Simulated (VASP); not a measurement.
VASP ran on this input.

### KPOINTS
```
Automatic mesh
0
Gamma
5 5 5
0 0 0
```

POSCAR:
```
Mg2Ge
1
    0.0000000000     3.2589000000     3.2589000000
    3.2589000000     0.0000000000     3.2589000000
    3.2589000000     3.2589000000     0.0000000000
Mg Ge
2 1
Direct
  0.2500000000   0.2500000000   0.2500000000
  0.7500000000   0.7500000000   0.7500000000
  0.0000000000   0.0000000000   0.0000000000
```

INCAR:
```
SYSTEM = Mg2Ge
PREC = Accurate
ENCUT = 400
EDIFF = 1E-6
NELM = 100
ALGO = Normal
LREAL = .FALSE.
LASPH = .TRUE.
ISMEAR = 0
SIGMA = 0.05
GGA = PE
LMAXMIX = 4
LWAVE = .FALSE.
LCHARG = .FALSE.
ISIF = 2
ISPIN = 2
MAGMOM = 1.0 1.0 1.0 1.0
```

POTCAR, in this order: Mg Ge_d (PBE.64 set). Program: vasp_std.

Problem. One choice in this input is risky. Which, and does it do harm here?

Solution. The risk: MAGMOM holds more values than there are atoms. Here it does no harm: the run (PBE GGA, plane waves, VASP's PBE PAW potentials (set 64)) converges to the same energy and pressure as with the safe setting.
File OSZICAR:
```
       N       E                     dE             d eps       ncg     rms          rms(c)
DAV:   1     0.793733323471E+02    0.79373E+02   -0.74907E+03   614   0.162E+03
DAV:   2     0.196713120060E+01   -0.77406E+02   -0.74549E+02   642   0.369E+02
DAV:   3    -0.780147619555E+01   -0.97686E+01   -0.97399E+01   782   0.873E+01
DAV:   4    -0.808593075025E+01   -0.28445E+00   -0.28443E+00   663   0.158E+01
DAV:   5    -0.809234868633E+01   -0.64179E-02   -0.64179E-02   778   0.245E+00    0.779E+00
DAV:   6    -0.831165503549E+01   -0.21931E+00   -0.81455E-01   726   0.544E+00    0.306E+00
DAV:   7    -0.828104829955E+01    0.30607E-01   -0.19549E-01   691   0.308E+00    0.151E+00
DAV:   8    -0.826960568994E+01    0.11443E-01   -0.45386E-02   692   0.198E+00    0.523E-01
DAV:   9    -0.827077432907E+01   -0.11686E-02   -0.49284E-03   740   0.773E-01    0.271E-01
DAV:  10    -0.827112286345E+01   -0.34853E-03   -0.83618E-04   670   0.272E-01    0.753E-02
DAV:  11    -0.827116077439E+01   -0.37911E-04   -0.18758E-04   754   0.163E-01    0.279E-02
DAV:  12    -0.827117305555E+01   -0.12281E-04   -0.36528E-05   684   0.860E-02    0.142E-02
DAV:  13    -0.827117620766E+01   -0.31521E-05   -0.30571E-06   670   0.152E-02    0.748E-03
DAV:  14    -0.827117891301E+01   -0.27054E-05   -0.29154E-06   642   0.138E-02    0.209E-03
DAV:  15    -0.827117913637E+01   -0.22336E-06   -0.27118E-07   461   0.487E-03
   1 F= -.82711791E+01 E0= -.82711791E+01  d E =-.229606E-10  mag=     0.0000
```

The compound is Mg2Ge in the antifluorite structure. The cell was not relaxed at this level.
